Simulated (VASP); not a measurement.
# SnTePbSe (an interface model) (m.n1) in VASP: single point with PBE

Aim: the single point of SnTePbSe (an interface model) (m.n1) with PBE.

Program: VASP 6.6.1. These are calculated values, not measurements. Logs are shortened: lines on timing, memory, paths and dates and some standing lists are left out, and cuts for length are marked.

## (1) Starting point

The cell holds a interface, 8 atoms: a = 4.465 Å, b = 4.465 Å, c = 12.618 Å, α = 90.00°, β = 90.00°, γ = 90.00°.

## (2) Single point, PBE

File INCAR:

```
PREC = Accurate
ENCUT = 520
EDIFF = 1E-7
ISMEAR = 0
SIGMA = 0.05
LREAL = False
LASPH = True
NELM = 100
ALGO = Fast
ISIF = 2
LWAVE = False
LCHARG = False
GGA = PE
NBANDS = 50
```

File KPOINTS:

```
Automatic mesh
0
Gamma
  6 6 2
```

File POSCAR:

```
SnTePbSe
1.0
    4.4647380387      0.0000000000      0.0000000000
    0.0000000000      4.4647380387      0.0000000000
    0.0000000000      0.0000000000     12.6179029695
Pb Se Sn Te
2 2 2 2
Direct
    0.0000000000      0.0000000000      0.0000000000
    0.5000000000      0.5000000000      0.2457130430
    0.5000000000      0.5000000000      0.0000000000
    0.0000000000      0.0000000000      0.2457130430
    0.0000000000      0.0000000000      0.4914260860
    0.5000000000      0.5000000000      0.7457130430
    0.5000000000      0.5000000000      0.4914260860
    0.0000000000      0.0000000000      0.7457130430
```

Potentials or basis: VASP PAW PBE potentials, release 64 (Pb_d, Se, Sn_d, Te).

Command:

```sh
$ cat potpaw_PBE.64/Pb_d/POTCAR potpaw_PBE.64/Se/POTCAR potpaw_PBE.64/Sn_d/POTCAR potpaw_PBE.64/Te/POTCAR > POTCAR
$ mpirun -np 1 vasp_std > vasp.out
```

OUTCAR:

```text
PREC = Accurate
   ENCUT = 520
   EDIFF = 1E-7
   ISMEAR = 0
   LREAL = False
   LASPH = True
   NELM = 100
   ISIF = 2
   GGA = PE

 ion  position               nearest neighbor table
   1  0.000  0.000  0.000-   4 3.10   3 3.16   3 3.16   3 3.16   3 3.16   8 3.21
   2  0.500  0.500  0.246-   7 3.10   3 3.10   4 3.16   4 3.16   4 3.16   4 3.16
   3  0.500  0.500  0.000-   2 3.10   1 3.16   1 3.16   1 3.16   1 3.16   6 3.21
   4  0.000  0.000  0.246-   5 3.10   1 3.10   2 3.16   2 3.16   2 3.16   2 3.16
   5  0.000  0.000  0.491-   4 3.10   7 3.16   7 3.16   7 3.16   7 3.16   8 3.21
   6  0.500  0.500  0.746-   8 3.16   8 3.16   8 3.16   8 3.16   3 3.21   7 3.21
   7  0.500  0.500  0.491-   2 3.10   5 3.16   5 3.16   5 3.16   5 3.16   6 3.21
   8  0.000  0.000  0.746-   6 3.16   6 3.16   6 3.16   6 3.16   1 3.21   5 3.21

  LATTYP: Found a simple tetragonal cell.
 ALAT       =     4.4647380387
 C/A-ratio  =     2.8261239204

  Lattice vectors:

 A1 = (   4.4647380387,   0.0000000000,   0.0000000000)
 A2 = (   0.0000000000,   4.4647380387,   0.0000000000)
 A3 = (   0.0000000000,   0.0000000000,  12.6179029695)

Analysis of symmetry for initial positions (statically):
=====================================================================
 Subroutine PRICEL returns:
 Original cell was already a primitive cell.

 Routine SETGRP: Setting up the symmetry group for a
 simple tetragonal supercell.

 Subroutine GETGRP returns: Found  8 space group operations
 (whereof  8 operations were pure point group operations)
 out of a pool of 16 trial point group operations.

The static configuration has the point symmetry C_4v.

Analysis of symmetry for dynamics (positions and initial velocities):
=====================================================================
 Subroutine PRICEL returns:
 Original cell was already a primitive cell.

 Routine SETGRP: Setting up the symmetry group for a
 simple tetragonal supercell.

 Subroutine GETGRP returns: Found  8 space group operations
 (whereof  8 operations were pure point group operations)
 out of a pool of 16 trial point group operations.

The dynamic configuration has the point symmetry C_4v.

 Subroutine INISYM returns: Found  8 space group operations
 (whereof  8 operations are pure point group operations),
 and found     1 'primitive' translations

----------------------------------------------------------------------------------------

[... 107 lines left out ...]
   POTIM  = 0.5000    time-step for ionic-motion
   TEBEG  =    0.0;   TEEND  =   0.0 temperature during run
   PSTRESS=    0.0 pullay stress
   NELECT =      80.0000    total number of electrons
   NUPDOWN=      -1.0000    fix difference up-down
   EMIN   =  10.00;   EMAX   =-10.00  energy-range for DOS
   EFERMI =   0.00;   METHOD = LEGACY
   ISMEAR =     0;   SIGMA  =   0.05  broadening in eV -4-tet -1-fermi 0-gaus
   EFERMI_NEDOS =   21; number of points for ismear=-14 and -15
   IALGO  =     68    algorithm
   IMIX   =      4    mixing-type and parameters
     AMIX     =   0.40;   BMIX     =  1.00
     AMIX_MAG =   1.60;   BMIX_MAG =  1.00
  volume/ion in A,a.u.               =      31.44       212.17
  Fermi-wavevector in a.u.,A,eV,Ry     =   1.117494  2.111757 16.990851  1.248792
  Thomas-Fermi vector in A             =   2.254117
   LORBIT       =      0    0 simple, 1 ext, 2 COOP (PROOUT), +10 PAW based schemes
   GGA     = PE    functional components
   LHFCALC =     F    Hartree Fock is set to
   AEXX    =    0.0000 exact exchange contribution
   IVDW    =     0    specifies the selected vdW correction
   LEPSILON=     F    determine dielectric tensor
   LRPA    =     F    only Hartree local field effects (RPA)
 non-spin polarized calculation
 RMM-DIIS sequential band-by-band and
 Gauss-broadening in eV      SIGMA  =   0.05
  energy-cutoff  :      520.00
  volume of cell :      251.52
 maximum number of plane-waves:      6838
 NGX is ok and might be reduce to    36
   NGX = 17   NGY = 17   NGZ = 47

 number of electron      79.9999985 magnetization

 Free energy of the ion-electron system (eV)
  ---------------------------------------------------
  ext. energy  EPLUGINS =         0.00000000
  ---------------------------------------------------
  free energy    TOTEN  =       -31.35574689 eV

  energy without entropy =      -31.35554727  energy(sigma->0) =      -31.35564708

 E-fermi :   5.6003     XC(G=0):  -9.2941

 val. band max:        5.5266167716   @ k =   0.5000   0.0000   0.0000
 cond. band min:       5.6789027180   @ k =   0.5000   0.0000   0.0000
 fundamental gap:      0.1522859464
 Fermi energy:         5.6002849202

 k-point     1 :       0.0000    0.0000    0.0000
  band No.  band energies     occupation
      1     -16.1843      2.00000
      2     -16.1769      2.00000
      3     -16.1683      2.00000
      4     -16.1676      2.00000
      5     -16.1676      2.00000
      6     -16.1670      2.00000
[... 1049 lines left out ...]
     49      10.4691      0.00000
     50      10.6609      0.00000

------------------------ aborting loop because EDIFF is reached ----------------------------------------

  FORCE on cell =-STRESS in cart. coord.  units (eV):
  Direction    XX          YY          ZZ          XY          YZ          ZX
  --------------------------------------------------------------------------------------
  -------------------------------------------------------------------------------------
  Total       -0.0818594     -0.0818594      1.0915374      0.0000000      0.0000000     -0.0000000
  in kB       -0.5214347     -0.5214347      6.9529650      0.0000000      0.0000000     -0.0000000
  external PRESSURE =       1.9700318 kB  Pullay stress =       0.0000000 kB

 VOLUME and BASIS-vectors are now :
 -----------------------------------------------------------------------------
  energy-cutoff  :      520.00
  volume of cell :      251.52
      direct lattice vectors                 reciprocal lattice vectors
     4.464738039  0.000000000  0.000000000     0.223977306  0.000000000  0.000000000
     0.000000000  4.464738039  0.000000000     0.000000000  0.223977306  0.000000000
     0.000000000  0.000000000 12.617902969     0.000000000  0.000000000  0.079252472

 POSITION                                       TOTAL-FORCE (eV/Angst)
 -----------------------------------------------------------------------------------
      0.00000      0.00000      0.00000        -0.000000     -0.000000      0.208061
      2.23237      2.23237      3.10038        -0.000000     -0.000000     -0.478480
      2.23237      2.23237      0.00000        -0.000000     -0.000000     -0.305051
      0.00000      0.00000      3.10038        -0.000000     -0.000000      0.216484
      0.00000      0.00000      6.20077         0.000000     -0.000000     -0.195689
      2.23237      2.23237      9.40933        -0.000000     -0.000000      0.263886
      2.23237      2.23237      6.20077        -0.000000      0.000000      0.463863
      0.00000      0.00000      9.40933        -0.000000     -0.000000     -0.173075
 -----------------------------------------------------------------------------------
    total drift:                                0.000000      0.000000      0.000128

  FREE ENERGIE OF THE ION-ELECTRON SYSTEM (eV)
  ---------------------------------------------------
  free  energy   TOTEN  =       -31.3557468913 eV

  energy  without entropy=      -31.3555472686  energy(sigma->0) =      -31.35564708
```

OSZICAR:

```text
N       E                     dE             d eps       ncg     rms          rms(c)
DAV:   1     0.865810611988E+03    0.86581E+03   -0.35202E+04  2016   0.177E+03
DAV:   2     0.109997578124E+03   -0.75581E+03   -0.73238E+03  2000   0.497E+02
DAV:   3    -0.221590512002E+02   -0.13216E+03   -0.12521E+03  2438   0.207E+02
[... 14 lines left out ...]
RMM:  18    -0.313557458027E+02   -0.47337E-06   -0.59571E-06  2411   0.558E-03    0.116E-02
RMM:  19    -0.313557462093E+02   -0.40663E-06   -0.22842E-06  2057   0.377E-03    0.814E-03
RMM:  20    -0.313557464991E+02   -0.28976E-06   -0.12000E-06  1991   0.325E-03    0.292E-03
RMM:  21    -0.313557468356E+02   -0.33651E-06   -0.77990E-07  1902   0.218E-03    0.123E-03
RMM:  22    -0.313557468913E+02   -0.55702E-07   -0.29552E-07  1701   0.182E-03
   1 F= -.31355747E+02 E0= -.31355647E+02  d E =-.199623E-03
```

Wall time 3.8 min (1 thread of Intel Xeon 6975P-C (Granite Rapids), shared host); peak memory 0.5 GiB.

Results:

```
Free energy            : -31.3557 eV
Pressure               : 0.2 GPa
Largest force          : 0.478 eV/Å
Band gap on the k mesh : 0.15 eV, direct
```

Forces in eV/Å, atoms in the order of the input:
```
Pb   0.000  0.000  0.208
Pb   0.000  0.000 -0.478
Se   0.000  0.000 -0.305
Se   0.000  0.000  0.216
Sn   0.000  0.000 -0.196
Sn   0.000  0.000  0.264
Te   0.000  0.000  0.464
Te   0.000  0.000 -0.173
```

Stress tensor (GPa, compression positive):
```
-0.05  0.00  0.00
 0.00 -0.05  0.00
 0.00  0.00  0.70
```

Levels at points of the mesh, in eV from the valence-band top:
| k point | band 36 | band 37 | band 38 | band 39 | band 40 | band 41 | band 42 | band 43 | band 44 | band 45 |
| --- | --- | --- | --- | --- | --- | --- | --- | --- | --- | --- |
| (0.00, 0.00, 0.00) | -1.92 | -1.90 | -1.90 | -1.77 | -1.74 | 1.98 | 2.07 | 2.77 | 3.67 | 3.79 |
| (0.50, 0.00, 0.00) | -1.53 | -0.99 | -0.98 | -0.03 | 0.00 | 0.15 | 0.16 | 0.82 | 0.83 | 0.92 |
| (0.50, 0.50, 0.00) | -3.28 | -3.23 | -3.23 | -0.83 | -0.82 | 1.28 | 1.29 | 2.93 | 2.93 | 4.38 |
| (0.00, 0.00, 0.50) | -2.17 | -2.11 | -2.11 | -1.16 | -0.96 | 1.73 | 2.15 | 2.80 | 3.46 | 3.75 |
| (0.50, 0.00, 0.50) | -1.57 | -1.01 | -0.93 | -0.43 | -0.36 | 0.64 | 0.67 | 0.86 | 0.88 | 0.88 |
| (0.50, 0.50, 0.50) | -3.44 | -2.39 | -2.36 | -2.23 | -2.23 | 2.85 | 3.02 | 3.16 | 3.16 | 3.47 |

Caveat: spin-orbit coupling is left out, which as a rule narrows the gap of such compounds by several tenths of an eV.
